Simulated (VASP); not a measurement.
# GePd (Fm-3m) in VASP: notebook

The runs below take GePd through single point, with PBEsol.

Everything below comes from runs of VASP 6.6.1. Logs are shortened: lines on timing, memory, paths and dates and some standing lists are left out, and cuts for length are marked.

## 1. The cell of the first run

The structure is cubic, space group Fm-3m (No. 225). The conventional cell has a = 5.130 Å, b = 5.130 Å, c = 5.130 Å, α = 90.00°, β = 90.00°, γ = 90.00°. Pd (site symmetry m-3m) has 6 Ge at 2.57 Å within 3.4 Å. Ge (site symmetry m-3m) has 6 Pd at 2.57 Å within 3.4 Å.

## 2. Single point, PBEsol

INCAR reads:

```
  PREC = Accurate
  ENCUT = 520
  EDIFF = 1E-6
  ISMEAR = 0
  SIGMA = 0.05
  LREAL = F
  LASPH = T
  NELM = 100
  ALGO = Normal
  ISIF = 2
  LWAVE = F
  LCHARG = T
  GGA = PS
  LELF = T
  LVHAR = T
  NBANDS = 19
```

KPOINTS reads:

```
Automatic mesh
0
Gamma
  10 10 10
```

POSCAR reads:

```
GePd
1.0
    0.0000000000      2.5650687977      2.5650687977
    2.5650687977      0.0000000000      2.5650687977
    2.5650687977      2.5650687977      0.0000000000
Pd Ge
1 1
Direct
    0.5000000000      0.5000000000      0.5000000000
    0.0000000000      0.0000000000      0.0000000000
```

Potentials or basis: VASP PAW PBE potentials, release 64 (Pd, Ge_d).

Launch:

```console
> cat potpaw_PBE.64/Pd/POTCAR potpaw_PBE.64/Ge_d/POTCAR > POTCAR
> mpirun -np 1 vasp_std > vasp.out
```

OUTCAR:

```text
PREC = Accurate
   ENCUT = 520
   EDIFF = 1E-6
   ISMEAR = 0
   LREAL = F
   LASPH = T
   NELM = 100
   ISIF = 2
   GGA = PS

 ion  position               nearest neighbor table
   1  0.500  0.500  0.500-   2 2.57   2 2.57   2 2.57   2 2.57   2 2.57   2 2.57
   2  0.000  0.000  0.000-   1 2.57   1 2.57   1 2.57   1 2.57   1 2.57   1 2.57

  LATTYP: Found a face centered cubic cell.
 ALAT       =     5.1301375954

  Lattice vectors:

 A1 = (   0.0000000000,   2.5650687977,   2.5650687977)
 A2 = (   2.5650687977,   0.0000000000,   2.5650687977)
 A3 = (   2.5650687977,   2.5650687977,   0.0000000000)

Analysis of symmetry for initial positions (statically):
=====================================================================
 Subroutine PRICEL returns:
 Original cell was already a primitive cell.

 Routine SETGRP: Setting up the symmetry group for a
 face centered cubic supercell.

 Subroutine GETGRP returns: Found 48 space group operations
 (whereof 48 operations were pure point group operations)
 out of a pool of 48 trial point group operations.

The static configuration has the point symmetry O_h .

Analysis of symmetry for dynamics (positions and initial velocities):
=====================================================================
 Subroutine PRICEL returns:
 Original cell was already a primitive cell.

 Routine SETGRP: Setting up the symmetry group for a
 face centered cubic supercell.

 Subroutine GETGRP returns: Found 48 space group operations
 (whereof 48 operations were pure point group operations)
 out of a pool of 48 trial point group operations.

The dynamic configuration has the point symmetry O_h .

 Subroutine INISYM returns: Found 48 space group operations
 (whereof 48 operations are pure point group operations),
 and found     1 'primitive' translations

----------------------------------------------------------------------------------------

                                     Primitive cell

  volume of cell :      33.7541

  direct lattice vectors                    reciprocal lattice vectors
     0.000000000  2.565068798  2.565068798    -0.194926546  0.194926546  0.194926546
     2.565068798  0.000000000  2.565068798     0.194926546 -0.194926546  0.194926546
     2.565068798  2.565068798  0.000000000     0.194926546  0.194926546 -0.194926546

  length of vectors
     3.627555082  3.627555082  3.627555082     0.337622681  0.337622681  0.337622681

  position of ions in fractional coordinates (direct lattice)
     0.500000000  0.500000000  0.500000000
     0.000000000  0.000000000  0.000000000

  ion indices of the primitive-cell ions
   primitive index   ion index
                 1           1
                 2           2

----------------------------------------------------------------------------------------

 KPOINTS: Automatic mesh

Automatic generation of k-mesh.
 Grid dimensions read from file:
 generate k-points for:   10   10   10

 Generating k-lattice:

  Cartesian coordinates                     Fractional coordinates (reciprocal lattice)
    -0.019492655  0.019492655  0.019492655     0.100000000  0.000000000  0.000000000
     0.019492655 -0.019492655  0.019492655     0.000000000  0.100000000  0.000000000
     0.019492655  0.019492655 -0.019492655     0.000000000  0.000000000  0.100000000

  Length of vectors
     0.033762268  0.033762268  0.033762268

  Shift w.r.t. Gamma in fractional coordinates (k-lattice)
     0.000000000  0.000000000  0.000000000

 Subroutine IBZKPT returns following result:
 ===========================================

 Found     47 irreducible k-points:

 Following reciprocal coordinates:
            Coordinates               Weight
  0.000000  0.000000  0.000000      1.000000
  0.100000  0.000000  0.000000      8.000000
  0.200000  0.000000  0.000000      8.000000
  0.300000  0.000000  0.000000      8.000000
  0.400000  0.000000  0.000000      8.000000
  0.500000  0.000000  0.000000      4.000000
[... 16 lines left out ...]
  0.300000  0.300000  0.000000      6.000000
  0.400000  0.300000  0.000000     24.000000
 [... further k-points ...]
   k-points           NKPTS =     47   k-points in BZ     NKDIM =     47   number of bands    NBANDS=     19
   number of dos      NEDOS =    301   number of ions     NIONS =      2
   total plane-waves  NPLWV =  21952
   dimension x,y,z NGX =    28 NGY =   28 NGZ =   28
   dimension x,y,z NGXF=    56 NGYF=   56 NGZF=   56
   ions per type =               1   1
   NGX,Y,Z   is equivalent  to a cutoff of  12.83, 12.83, 12.83 a.u.
   NGXF,Y,Z  is equivalent  to a cutoff of  25.66, 25.66, 25.66 a.u.
 SYSTEM =  unknown system
   PREC   = accura    normal or accurate (medium, high low for compatibility)
   ISTART =      0    job   : 0-new  1-cont  2-samecut
   ICHARG =      2    charge: 1-file 2-atom 10-const
   ISPIN  =      1    spin polarized calculation?
   LNONCOLLINEAR =      F non collinear calculations
   LSORBIT =      F    spin-orbit coupling
   LASPH  =      T    aspherical Exc in radial PAW
   ENCUT  =  520.0 eV  38.22 Ry    6.18 a.u.   6.74  6.74  6.74*2*pi/ulx,y,z
   NELM   =    100;   NELMIN=  2; NELMDL= -5     # of ELM steps
   EDIFF  = 0.1E-05   stopping-criterion for ELM
   LREAL  =      F    real-space projection
[... 7 lines left out ...]
   TEBEG  =    0.0;   TEEND  =   0.0 temperature during run
   PSTRESS=    0.0 pullay stress
   NELECT =      24.0000    total number of electrons
   NUPDOWN=      -1.0000    fix difference up-down
   EMIN   =  10.00;   EMAX   =-10.00  energy-range for DOS
   EFERMI =   0.00;   METHOD = LEGACY
   ISMEAR =     0;   SIGMA  =   0.05  broadening in eV -4-tet -1-fermi 0-gaus
   EFERMI_NEDOS =   21; number of points for ismear=-14 and -15
   IALGO  =     38    algorithm
   IMIX   =      4    mixing-type and parameters
     AMIX     =   0.40;   BMIX     =  1.00
     AMIX_MAG =   1.60;   BMIX_MAG =  1.00
  volume/ion in A,a.u.               =      16.88       113.89
  Fermi-wavevector in a.u.,A,eV,Ry     =   1.461177  2.761225 29.048968  2.135039
  Thomas-Fermi vector in A             =   2.577540
   LORBIT       =      0    0 simple, 1 ext, 2 COOP (PROOUT), +10 PAW based schemes
   GGA     = PS    functional components
   LHFCALC =     F    Hartree Fock is set to
   AEXX    =    0.0000 exact exchange contribution
   IVDW    =     0    specifies the selected vdW correction
   LEPSILON=     F    determine dielectric tensor
   LRPA    =     F    only Hartree local field effects (RPA)
 non-spin polarized calculation
 Gauss-broadening in eV      SIGMA  =   0.05
  energy-cutoff  :      520.00
  volume of cell :       33.75
 maximum number of plane-waves:       934
   NGX = 13   NGY = 13   NGZ = 13

 number of electron      23.9999988 magnetization

 Free energy of the ion-electron system (eV)
  ---------------------------------------------------
  ext. energy  EPLUGINS =         0.00000000
  ---------------------------------------------------
  free energy    TOTEN  =       -11.16046116 eV

  energy without entropy =      -11.15970963  energy(sigma->0) =      -11.16008539

 E-fermi :   8.0689     XC(G=0): -12.1814

 val. band max:        7.9596374315   @ k =  -0.4000   0.4000   0.1000
 cond. band min:       8.0737238948   @ k =   0.4000   0.3000   0.0000
 fundamental gap:      0.1140864633
 Fermi energy:         8.0689277895

 k-point     1 :       0.0000    0.0000    0.0000
  band No.  band energies     occupation
      1     -16.5702      2.00000
      2     -16.5702      2.00000
      3     -16.5396      2.00000
      4     -16.5396      2.00000
      5     -16.5396      2.00000
      6      -3.4704      2.00000
[... 11 lines left out ...]
     18      20.2307      0.00000
     19      20.2307      0.00000

 k-point     2 :       0.1000    0.0000    0.0000
  band No.  band energies     occupation
      1     -16.5689      2.00000
      2     -16.5689      2.00000
      3     -16.5391      2.00000
      4     -16.5384      2.00000
      5     -16.5384      2.00000
      6      -3.3019      2.00000
[... 11 lines left out ...]
     18      19.9813      0.00000
     19      20.3889      0.00000

 k-point     3 :       0.2000    0.0000    0.0000
  band No.  band energies     occupation
      1     -16.5655      2.00000
      2     -16.5655      2.00000
      3     -16.5378      2.00000
      4     -16.5350      2.00000
      5     -16.5350      2.00000
      6      -2.8067      2.00000
[... 11 lines left out ...]
     18      19.0198      0.00000
     19      20.7278      0.00000

 k-point     4 :       0.3000    0.0000    0.0000
  band No.  band energies     occupation
      1     -16.5616      2.00000
      2     -16.5616      2.00000
      3     -16.5362      2.00000
      4     -16.5305      2.00000
      5     -16.5305      2.00000
      6      -2.0237      2.00000
[... 11 lines left out ...]
     18      20.5611      0.00000
     19      21.4534      0.00000

 k-point     5 :       0.4000    0.0000    0.0000
  band No.  band energies     occupation
      1     -16.5587      2.00000
      2     -16.5587      2.00000
      3     -16.5349      2.00000
      4     -16.5266      2.00000
      5     -16.5266      2.00000
      6      -1.0685      2.00000
[... 11 lines left out ...]
     18      20.8567      0.00000
     19      23.5218      0.00000

 k-point     6 :       0.5000    0.0000    0.0000
  band No.  band energies     occupation
      1     -16.5577      2.00000
      2     -16.5577      2.00000
      3     -16.5344      2.00000
      4     -16.5250      2.00000
      5     -16.5250      2.00000
      6      -0.4591      2.00000
[... 11 lines left out ...]
     18      20.9054      0.00000
     19      24.4848      0.00000

 k-point     7 :       0.1000    0.1000    0.0000
  band No.  band energies     occupation
      1     -16.5693      2.00000
      2     -16.5678      2.00000
      3     -16.5405      2.00000
      4     -16.5373      2.00000
      5     -16.5373      2.00000
      6      -3.2482      2.00000
[... 11 lines left out ...]
     18      19.8602      0.00000
     19      19.8602      0.00000

 k-point     8 :       0.2000    0.1000    0.0000
  band No.  band energies     occupation
      1     -16.5673      2.00000
      2     -16.5650      2.00000
      3     -16.5404      2.00000
      4     -16.5345      2.00000
      5     -16.5340      2.00000
      6      -2.8701      2.00000
[... 256 lines left out ...]
 k-point    20 :      -0.4000    0.2000    0.0000
  band No.  band energies     occupation
      1     -16.5628      2.00000
      2     -16.5561      2.00000
      3     -16.5325      2.00000
      4     -16.5274      2.00000
      5     -16.5240      2.00000
      6      -0.5414      2.00000
[... 11 lines left out ...]
     18      21.1195      0.00000
     19      23.0690      0.00000

 k-point    21 :      -0.3000    0.2000    0.0000
  band No.  band energies     occupation
      1     -16.5638      2.00000
      2     -16.5560      2.00000
      3     -16.5328      2.00000
      4     -16.5279      2.00000
      5     -16.5273      2.00000
      6      -1.0724      2.00000
[... 11 lines left out ...]
     18      20.7876      0.00000
     19      21.4879      0.00000

 k-point    22 :      -0.2000    0.2000    0.0000
  band No.  band energies     occupation
      1     -16.5647      2.00000
      2     -16.5583      2.00000
      3     -16.5356      2.00000
      4     -16.5311      2.00000
      5     -16.5285      2.00000
      6      -1.8240      2.00000
[... 11 lines left out ...]
     18      20.2249      0.00000
     19      20.7301      0.00000

 k-point    23 :       0.3000    0.3000    0.0000
  band No.  band energies     occupation
      1     -16.5645      2.00000
      2     -16.5638      2.00000
      3     -16.5457      2.00000
      4     -16.5243      2.00000
      5     -16.5243      2.00000
      6      -1.8161      2.00000
[... 11 lines left out ...]
     18      21.1946      0.00000
     19      22.5635      0.00000

 k-point    24 :       0.4000    0.3000    0.0000
  band No.  band energies     occupation
      1     -16.5659      2.00000
      2     -16.5617      2.00000
      3     -16.5454      2.00000
      4     -16.5220      2.00000
      5     -16.5214      2.00000
      6      -1.3632      2.00000
[... 11 lines left out ...]
     18      21.5662      0.00000
     19      24.4705      0.00000

 [... further k-points ...]

------------------------ aborting loop because EDIFF is reached ----------------------------------------

  FORCE on cell =-STRESS in cart. coord.  units (eV):
  Direction    XX          YY          ZZ          XY          YZ          ZX
  --------------------------------------------------------------------------------------
  -------------------------------------------------------------------------------------
  Total        0.0238029      0.0238029      0.0238029      0.0000000      0.0000000      0.0000000
  in kB        1.1298324      1.1298324      1.1298324      0.0000000      0.0000000      0.0000000
  external PRESSURE =       1.1298324 kB  Pullay stress =       0.0000000 kB

 VOLUME and BASIS-vectors are now :
 -----------------------------------------------------------------------------
  energy-cutoff  :      520.00
  volume of cell :       33.75
      direct lattice vectors                 reciprocal lattice vectors
     0.000000000  2.565068798  2.565068798    -0.194926546  0.194926546  0.194926546
     2.565068798  0.000000000  2.565068798     0.194926546 -0.194926546  0.194926546
     2.565068798  2.565068798  0.000000000     0.194926546  0.194926546 -0.194926546

 POSITION                                       TOTAL-FORCE (eV/Angst)
 -----------------------------------------------------------------------------------
      2.56507      2.56507      2.56507         0.000000     -0.000000      0.000000
      0.00000      0.00000      0.00000        -0.000000      0.000000     -0.000000
 -----------------------------------------------------------------------------------
    total drift:                                0.000000      0.000000      0.000000

  FREE ENERGIE OF THE ION-ELECTRON SYSTEM (eV)
  ---------------------------------------------------
  free  energy   TOTEN  =       -11.1604611577 eV

  energy  without entropy=      -11.1597096313  energy(sigma->0) =      -11.16008539
```

It took 31 s on 1 thread of Intel Xeon Platinum 8375C at 2.90GHz (Ice Lake), shared host; peak memory 0.18 GiB.

Results:

| Property | Result |
| --- | --- |
| Free energy | -11.1605 eV |
| Pressure | 0.1 GPa |
| Band gap on the k mesh | zero (band 12 reaches 11.05 eV, above the bottom of band 13 at 7.30 eV) |

Levels at points of the mesh, in eV from the Fermi level:
```tsv
k point	band 10	band 11	band 12	band 13	band 14	band 15
(0.00, 0.00, 0.00)	-3.33	-3.33	2.98	2.98	2.98	8.09
(0.50, 0.00, 0.00)	-2.64	-2.64	-1.49	5.55	5.79	5.79
(0.50, 0.50, 0.00)	-2.36	-2.36	-0.60	-0.16	-0.16	3.60
```

Caveat: the PAW data sets were made with another functional, which shifts forces and pressure a little.

(Part 1 of 2 ends here.)
